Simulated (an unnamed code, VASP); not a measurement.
# CrI2 (CdI2 prototype) in two plane-wave programs

Aim: how closely do two programs agree when they are given the same cell, functional and k mesh? The cell is invented: As first built, before any earlier steps moved the atoms or strained the cell (in the runner's words): CdI2 prototype, lattice guessed from radii. It may not be a known or stable phase. The cell is taken from a series of runs on this material, whose earlier steps may have relaxed, scaled, displaced or heated it; both programs get it as it stands.

Method: plane waves, with VASP 6.6.1 beside it; PBE0, in the unnamed code.

**1. Starting point**

Symmetry: C2/m, No. 12, monoclinic system. The conventional cell has a = 6.920 Å, b = 4.218 Å, c = 6.633 Å, α = 90.00°, β = 91.68°, γ = 90.00°. Cr has 6 I at 2.75 to 2.95 Å nearest. I has 3 Cr at 2.75 to 2.95 Å nearest. As first built, before any earlier steps moved the atoms or strained the cell (in the runner's words): CdI2 prototype, lattice guessed from radii. Farther neighbours and most contacts between anions are not listed.

**2. The unnamed code: single point, PBE0**

The unnamed code runs on its default PAW (the set named soft_2) files.

With cell and atoms fixed, the geometry can't cause a difference; cores, projectors, grids and the points listed under the comparison can.

Input file input.yaml:

```yaml
crystal:
  lattice:
    - [2.109255083, -3.653278591, 0.0]
    - [5.992586833, 3.459876909, 0.101866766]
    - [-3.966880751, 0.145222253, 6.58134481]
  atoms:
    - { symbol: Cr, position: [0.0, 0.0, 0.0], spin: 3.0 }
    - { symbol: Cr, position: [0.5, 0.5, 0.0], spin: -3.0 }
    - { symbol: I, position: [0.623647718, 0.298460326, 0.247295435] }
    - { symbol: I, position: [0.123647718, 0.798460326, 0.247295435] }
    - { symbol: I, position: [0.376352282, 0.701539674, 0.752704565] }
    - { symbol: I, position: [0.876352283, 0.201539674, 0.752704565] }
magnetization:
  spin_polarized: true
kpoints:
  mp_grid: { grid: [4, 3, 4] }
hamiltonian:
  xc: pbe0
scf:
  occupations: { method: fermi_dirac, width: 0.05 }
output:
  eigenvalues: true
```

On the command line:

```
$ dft run input.yaml --threads 4 --pin off --max-ram 8192MiB --backend cpu --events-out ev --progress --plain --runs-dir out
```

Numbers of over 12 decimals in the logs are rounded to 6 here.

The program printed:

```text
Engine: dft, aarch64-unknown-linux-gnu
Pseudopotentials: kind: paw
Pseudopotential: Cr, paw, valence charge 14, recommended cutoff 420 eV (normal), Cr.paw
Pseudopotential: I, paw, valence charge 17, recommended cutoff 420 eV (normal), I.paw
Functional definition: PBE0
  parameter a = 0.25
  parameter kappa = 0.804
  parameter beta = 0.066725
  exchange = (1 - a)*pbe_x(kappa = kappa, mu = beta*pi^2/3) + a*exact_x
  correlation = pbe_c(beta = beta)
Crystal: 6 atoms, lattice volume = 193.557 Å³
Basis set: ecut = 420 eV, 3783 PW (Γ)
Bands: 62, of which v1, the nominal top of the filled ones, is band 48 counted from 1 (47 counted from 0)
Symmetry: 4 space group operations
Space group: C2/m (ITA 12), of the structure as read, at distance tolerance 5.8e-5 Å
Magnetic group: BNS 12.63 (UNI 70), of the structure as read, at distance tolerance 5.8e-5 Å
k-points: 17 of 48
Non-local potential: Cr, projectors of the file, l = 0: 3, l = 1: 2, l = 2: 3, l = 3: 1
Non-local potential: I, projectors of the file, l = 0: 2, l = 1: 2, l = 2: 2, l = 3: 2
PAW form: soft (Blöchl's): semilocal exchange-correlation on the pseudo side does not see the compensation charge
PAW frozen core: Cr, regenerated for the run's functional, and the local potential with it (the file was generated under x = pbe(κ = 0.804, μ = 0.219515), c = pbe(β = 0.066725))
PAW frozen core: I, regenerated for the run's functional, and the local potential with it (the file was generated under x = pbe(κ = 0.804, μ = 0.219515), c = pbe(β = 0.066725))
PAW one-centre angular grid: Cr, 590 points (default); XC on 64 Gauss nodes
PAW one-centre angular grid: I, 590 points (default); XC on 64 Gauss nodes
Initial density: superposition of atomic densities (chi_scale 0.1, normalization cell, long waves kept (reshape's long-wave potential 0.09 eV rms))
Starting moments: Σ|m| = 6 μB on 2 of 6 sites
Starting magnetic order: antiferromagnet; a translation exchanges its spin sublattices: spin-degenerate at every k-point
Initial wavefunctions: pseudopotential atomic-orbital guess
Functional: x = pbe(κ = 0.804, μ = 0.219515), c = pbe(β = 0.066725), warm-up for x = 0.75 pbe(κ = 0.804, μ = 0.219515) + 0.25 exact, c = pbe(β = 0.066725)
the translation (0.5, 0.5, 0) carries every atom to within crystal.symmetry.tolerance of an atom of its element with the starting moment reversed, but both spin channels are solved: under a hybrid functional one channel is solved only on norm-conserving pseudopotentials (hamiltonian.pseudopotentials.kind)
iter 1 solved again at ethr=1.25e-2 eV; its pass at ethr=1.00e-1 eV (dr2=1.20e1 eV) is discarded
SCF iter   1: F=—  HF=-36809.440619 eV  |F-HF|=—  |Δ(HF+E_count)|=         —  Δρ=3.09e-2 (↑3.09e-2 ↓3.09e-2)  dr2=1.19e1  dr2_m=6.66e-1  M=0.000 μB ∫|m|=7.766 μB  β_m=1.00  ethr=1.25e-2  ⟨swp⟩=4.6  Hψ=10337  notcnv=0
preconditioner: auto → Kerker (q_TF=auto, 2.427 Å⁻¹)  [metal: Δε(μ)=0.088 eV  Ē_g=8.157 eV  σ=0.050 eV  W_gap=0.39  n_scr=46 (ndim 8)  ℏωp=16.9 eV  f_vac=0.059  D(μ)=3.03/eV (n_scr^D=12)]
spin=Collinear: Kerker preconditioning applied to the charge; magnetization (m = ρ↑ − ρ↓) channel mixes plain (no charge-response kernel on spin).
SCF iter   2: F=—  HF=-36808.851075 eV  |F-HF|=—  |Δ(HF+E_count)|=   5.90e-1  Δρ=1.30e-2 (↑1.30e-2 ↓1.30e-2)  dr2=3.04e0  dr2_m=5.48e-2  M=0.000 μB ∫|m|=8.080 μB  β_m=1.00  ethr=1.24e-2  ⟨swp⟩=3.4  Hψ=4396  notcnv=0  defer=2
SCF iter   3: F=—  HF=-36808.699878 eV  |F-HF|=—  |Δ(HF+E_count)|=   1.51e-1  Δρ=7.73e-3 (↑7.71e-3 ↓7.73e-3)  dr2=1.29e0  dr2_m=5.10e-3  M=0.001 μB ∫|m|=8.186 μB  β_m=1.00  ethr=3.16e-3  ⟨swp⟩=4.4  Hψ=4693  notcnv=0  defer=23
SCF iter   4: F=—  HF=-36808.600209 eV  |F-HF|=—  |Δ(HF+E_count)|=   9.97e-2  Δρ=3.59e-3 (↑3.52e-3 ↓3.59e-3)  dr2=1.54e-1  dr2_m=5.89e-3  M=-0.007 μB ∫|m|=8.249 μB  β_m=1.00  ethr=1.34e-3  ⟨swp⟩=5.1  Hψ=5336  notcnv=0  defer=15
SCF iter   5: F=—  HF=-36808.622543 eV  |F-HF|=—  |Δ(HF+E_count)|=   2.23e-2  Δρ=1.89e-3 (↑1.79e-3 ↓1.89e-3)  dr2=6.56e-2  dr2_m=1.04e-3  M=0.032 μB ∫|m|=8.274 μB  β_m=0.30  ethr=1.60e-4  ⟨swp⟩=4.4  Hψ=4627  notcnv=0  defer=19
SCF iter   6: F=—  HF=-36808.653358 eV  |F-HF|=—  |Δ(HF+E_count)|=   3.08e-2  Δρ=3.14e-3 (↑2.10e-3 ↓3.14e-3)  dr2=4.34e-2  dr2_m=5.03e-3  M=-0.088 μB ∫|m|=8.286 μB  β_m=0.30  ethr=6.84e-5  ⟨swp⟩=5.0  Hψ=5204  notcnv=0  defer=19
SCF iter   7: F=—  HF=-36808.671396 eV  |F-HF|=—  |Δ(HF+E_count)|=   1.80e-2  Δρ=1.94e-3 (↑1.94e-3 ↓1.60e-3)  dr2=1.27e-2  dr2_m=2.12e-3  M=0.009 μB ∫|m|=8.290 μB  β_m=1.00  ethr=4.52e-5  ⟨swp⟩=3.1  Hψ=4052  notcnv=0  defer=3
SCF iter   8: F=—  HF=-36808.680915 eV  |F-HF|=—  |Δ(HF+E_count)|=   9.52e-3  Δρ=1.40e-3 (↑1.40e-3 ↓1.11e-3)  dr2=1.24e-2  dr2_m=7.72e-4  M=0.040 μB ∫|m|=8.299 μB  β_m=0.30  ethr=1.33e-5  ⟨swp⟩=3.3  Hψ=5097  notcnv=0
[...]
SCF iter   4: F=-36824.752988 eV  HF=-36824.752955 eV  |F-HF|=3.34e-5  |Δ(HF+E_count)|=   4.79e-4  Δρ=1.74e-4 (↑1.74e-4 ↓1.74e-4)  dr2=1.00e-3  dr2_m=4.86e-5  M=0.000 μB ∫|m|=8.436 μB  ethr=5.94e-7  ⟨swp⟩=3.0  Hψ=4568  notcnv=0
SCF 3 stopped early in 4 iterations: F = -36824.752988 eV  dr2 = 1.00e-3
hybrid outer 2: dexx = +3.278e-2 eV, tail = 1.44e-2 eV, Δε = 6.69e-1 eV (about 9.65e-2 eV left of the loop's levels)
Frozen-core exchange: fock
[...]
preconditioner: auto → none  [insulator: Δε(μ)=2.522 eV  Ē_g=11.367 eV  σ=0.050 eV  W_gap=1.00  n_scr=46 (ndim 8)  ℏωp=16.9 eV  f_vac=0.084  D(μ)=0.00/eV (n_scr^D=0)]
[...]
Mixer restart at iter 6: flushing history
SCF iter   7: F=—  HF=-36824.757107 eV  |F-HF|=—  |Δ(HF+E_count)|=   2.95e-5  Δρ=2.98e-5 (↑2.84e-5 ↓2.98e-5)  dr2=5.09e-6  dr2_m=9.89e-7  M=0.000 μB ∫|m|=8.383 μB  β_m=0.67  ethr=7.33e-11  ⟨swp⟩=5.6  Hψ=8025  notcnv=0  defer=5
SCF iter   8: F=—  HF=-36824.757115 eV  |F-HF|=—  |Δ(HF+E_count)|=   8.00e-6  Δρ=2.45e-5 (↑2.45e-5 ↓2.43e-5)  dr2=2.34e-6  dr2_m=6.39e-7  M=-0.000 μB ∫|m|=8.382 μB  β_m=0.83  ethr=7.33e-11  ⟨swp⟩=5.4  Hψ=8120  notcnv=0  defer=1
SCF iter   9: F=—  HF=-36824.757119 eV  |F-HF|=—  |Δ(HF+E_count)|=   4.25e-6  Δρ=2.49e-5 (↑2.14e-5 ↓2.49e-5)  dr2=4.44e-6  dr2_m=4.43e-7  M=0.000 μB ∫|m|=8.381 μB  β_m=0.89  ethr=7.33e-11  ⟨swp⟩=5.3  Hψ=8224  notcnv=0  defer=2
SCF iter  10: F=—  HF=-36824.757121 eV  |F-HF|=—  |Δ(HF+E_count)|=   2.08e-6  Δρ=1.20e-5 (↑9.32e-6 ↓1.20e-5)  dr2=1.18e-6  dr2_m=8.44e-8  M=-0.000 μB ∫|m|=8.380 μB  β_m=0.95  ethr=7.33e-11  ⟨swp⟩=5.4  Hψ=8644  notcnv=0  defer=14
SCF iter  11: F=-36824.757121 eV  HF=-36824.757121 eV  |F-HF|=1.39e-7  |Δ(HF+E_count)|=   9.53e-8  Δρ=6.88e-6 (↑6.88e-6 ↓4.26e-6)  dr2=2.11e-7  dr2_m=2.21e-8  M=0.000 μB ∫|m|=8.380 μB  ethr=7.33e-11  ⟨swp⟩=5.0  Hψ=6187  notcnv=0  defer=14
SCF 4 stopped early in 11 iterations: F = -36824.757121 eV  dr2 = 2.11e-7
hybrid outer 3: dexx = +1.512e-3 eV, tail = 3.45e-4 eV, Δε = 5.07e-2 eV (about 2.77e-3 eV left of the loop's levels)
Frozen-core exchange: fock
SCF iter   1: F=—  HF=-36824.757121 eV  |F-HF|=—  |Δ(HF+E_count)|=         —  Δρ=8.62e-6 (↑8.62e-6 ↓4.62e-6)  dr2=3.51e-7  dr2_m=2.61e-8  M=-0.000 μB ∫|m|=8.380 μB  β_m=0.30  ethr=2.81e-8  ⟨swp⟩=7.1  Hψ=4740  notcnv=0
preconditioner: auto → none  [insulator: Δε(μ)=2.555 eV  Ē_g=11.363 eV  σ=0.050 eV  W_gap=1.00  n_scr=46 (ndim 8)  ℏωp=16.9 eV  f_vac=0.084  D(μ)=0.00/eV (n_scr^D=0)]
SCF iter   2: F=-36824.757121 eV  HF=-36824.757121 eV  |F-HF|=9.82e-9  |Δ(HF+E_count)|=   1.12e-7  Δρ=4.24e-6 (↑4.24e-6 ↓3.65e-6)  dr2=5.27e-8  dr2_m=1.52e-8  M=0.000 μB ∫|m|=8.381 μB  ethr=3.25e-10  ⟨swp⟩=4.5  Hψ=4683  notcnv=0  defer=17
SCF 5 converged in 2 iterations: F = -36824.757121 eV  dr2 = 5.27e-8
  greatest PAW one-centre occupation: 1.001 electrons in one spin orbital (limit 2), on the Cr atom at site 0 (counted from 0), in its partial waves of l = 1
hybrid outer 4: dexx = +2.049e-7 eV, tail = 1.68e-7 eV, magnetization grown 1.0036 times (not accepted), Δε = 1.18e-3 eV (about 4.68e-4 eV left of the loop's levels)
Frozen-core exchange: fock
SCF iter   1: F=—  HF=-36824.757121 eV  |F-HF|=—  |Δ(HF+E_count)|=         —  Δρ=4.65e-6 (↑4.65e-6 ↓4.40e-6)  dr2=4.11e-8  dr2_m=2.06e-8  M=0.000 μB ∫|m|=8.381 μB  β_m=0.30  ethr=1.04e-9  ⟨swp⟩=7.6  Hψ=4944  notcnv=0
SCF iter   2: F=-36824.757121 eV  HF=-36824.757121 eV  |F-HF|=9.45e-9  |Δ(HF+E_count)|=   2.63e-8  Δρ=3.87e-6 (↑3.87e-6 ↓3.59e-6)  dr2=1.76e-8  dr2_m=1.50e-8  M=0.000 μB ∫|m|=8.381 μB  ethr=3.29e-11  ⟨swp⟩=3.8  Hψ=4414  notcnv=0  defer=25
SCF 6 converged in 2 iterations: F = -36824.757121 eV  dr2 = 1.76e-8
hybrid outer 5: dexx = +4.037e-8 eV, tail = 1.06e-7 eV, Δε = 1.46e-4 eV (about 2.01e-4 eV left of the loop's levels)
this state was not tested for a lower state beside it, because the functional holds exact exchange (a hybrid, or Hartree-Fock), whose exchange loop this test does not read (fock_operator); the stability check (scf.self_checks: high) cannot read this state: a pseudopotential is PAW: the check reads norm-conserving sets alone
hybrid SCF converged: 5 outer / 26 inner (+24 warm-up), last move |dexx| = 4.04e-8 eV, tail = 1.06e-7 eV
Magnetization: 0.0000 μB (48.0000 up, 48.0000 down)
Absolute magnetization: 8.3828 μB (∫|ρ↑−ρ↓|, with the PAW one-centre terms)
Spin contamination: 4.0753 ħ² per cell (⟨S²⟩ above its minimum at these occupations)
Per-site moments (μB) at R_I (Å): [(3.686984, 1.132566), (-3.686983, 1.132566), (0.023989, 1.132566), (-0.023989, 1.132566), (0.023989, 1.132566), (-0.023989, 1.132566)]
Free energy (F): -36824.757121 eV
Frozen-core exchange: fock
Harris-Foulkes:  -36824.757121 eV  (|F-HF|=9.45e-9)
Internal energy: -36824.757121 eV  (E = F + TS)
E sigma→0 (E₀):  -36824.757121 eV
Fermi energy:    7.731679 eV
--- Per-component energies (eV) ---
  E_band       = -2311.076010
  E_kinetic    = 1437.016068
  E_local      = -12146.458508  (includes V_loc(G=0)·N_el)
  E_nonlocal   = -189.745797
  E_hartree    = 5940.338582
  E_xc         = -605.642310
  E_vxc        = -665.267303  (∫ρ·V_xc dr)
  E_exx        = -355.555162  (= α·E_x^exact, valence–valence)
  E_paw        = -21509.245616  (= ΣΔE_a)
  E_vpaw       = -1916.188028  (= ΣTr[D̂ρ^β])
  E_aug_tail   = 0.000672  (compensation charges beyond the density's cutoff)
  E_ewald      = -9393.687085
  E_core_change = -1.777964  (= ΣΔE_core)
  E_smearing   = -0.000000  (= −TS)
  E_closure    = 0.000000  (closes the sum)
  Σ components = -36824.757121   (vs F -36824.757121, Δ=7.28e-12)
--- Band table (eV; the first three rows and the last of 34) ---
  k-point 0 ↑: bands = [... 44 lower, 5.3549, 5.4303, 5.5959, 6.1711, 9.4833, 10.9689, 11.1310, 11.7562, ... 10 higher]
  k-point 1 ↑: bands = [... 44 lower, 4.8772, 5.3273, 5.3398, 6.2941, 9.5420, 10.8776, 10.9996, 11.7605, ... 10 higher]
  k-point 2 ↑: bands = [... 44 lower, 4.9673, 5.2378, 5.2497, 6.4086, 9.5377, 10.7883, 11.0103, 11.7576, ... 10 higher]
  k-point 16 ↓: bands = [... 44 lower, 4.5169, 4.6908, 4.7799, 6.1150, 9.3373, 10.9340, 11.2851, 11.4121, ... 10 higher]
```

Wall time 4.7 min (4 threads of Arm Neoverse V1, shared host); peak memory 4.5 GiB.

[end of part 1 of 2]

[Lines on the potential files, build, host, timing and source positions are cut from VASP's logs without a mark.]

[Logs are printed without paths, hosts, clocks, repeated set-up lines and the standing remarks that a program may print on its own settings, such as how far it seeks lower states.]

[Hosts, paths, dates, database ids (printed as entryN), source tags and the programs' standing remarks are cut or masked in the printed files.]

[VASP runs that did not converge can be left out without a line of their own.]
